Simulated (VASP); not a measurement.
OSZICAR of a VASP run on MnB (space group Pnma):

OSZICAR:
```
       N       E                     dE             d eps       ncg     rms          rms(c)
DAV:   1     0.695282345280E+03    0.69528E+03   -0.29231E+04  3352   0.151E+03
DAV:   2    -0.289131252107E+02   -0.72420E+03   -0.68491E+03  3318   0.476E+02
DAV:   3    -0.825187396278E+02   -0.53606E+02   -0.52007E+02  3558   0.142E+02
DAV:   4    -0.838838682783E+02   -0.13651E+01   -0.13557E+01  3866   0.220E+01
DAV:   5    -0.839072742639E+02   -0.23406E-01   -0.23388E-01  3744   0.293E+00    0.502E+01
DAV:   6    -0.761426750747E+02    0.77646E+01   -0.12218E+02  3760   0.912E+01    0.288E+01
DAV:   7    -0.714371819523E+02    0.47055E+01   -0.37209E+01  3550   0.526E+01    0.102E+01
DAV:   8    -0.714039227408E+02    0.33259E-01   -0.19082E+00  3638   0.683E+00    0.387E+00
DAV:   9    -0.713381704849E+02    0.65752E-01   -0.20877E-01  3894   0.362E+00    0.138E+00
DAV:  10    -0.713361660816E+02    0.20044E-02   -0.28931E-02  3528   0.122E+00    0.569E-01
DAV:  11    -0.713362064379E+02   -0.40356E-04   -0.32072E-03  3886   0.375E-01    0.145E-01
DAV:  12    -0.713362358716E+02   -0.29434E-04   -0.32247E-04  3586   0.141E-01    0.620E-02
DAV:  13    -0.713362280178E+02    0.78538E-05   -0.28608E-05  3770   0.320E-02    0.242E-02
DAV:  14    -0.713362256211E+02    0.23967E-05   -0.31945E-06  2966   0.129E-02    0.667E-03
DAV:  15    -0.713362251046E+02    0.51648E-06   -0.48351E-07  1890   0.595E-03
   1 F= -.71336225E+02 E0= -.71255637E+02  d E =-.161177E+00  mag=     7.2267
```

Which electronic solver shows in the log?

It is blocked Davidson (ALGO = Normal, or the opening steps of other solvers). The INCAR had ALGO = Normal.

How was spin treated?

Collinear spin (ISPIN = 2): the summary line carries one mag value, 7.23 μB in the cell.

Can the final energy be trusted as converged?

Self-consistency was reached. It stopped with EDIFF = 1E-6, NELM = 100 (PBEsol GGA, plane waves, VASP's PBE PAW potentials (set 64)).  The run has a spin-polarised start. Other spin orders were not tried in this run.

The structure comes from a computed database's MnB entry; how it stands against other phases isn't given here. The cell was not relaxed at this level. The k-mesh is coarse (spacing up to 0.42 per Å, 2π included), so the numbers may not be converged in it.
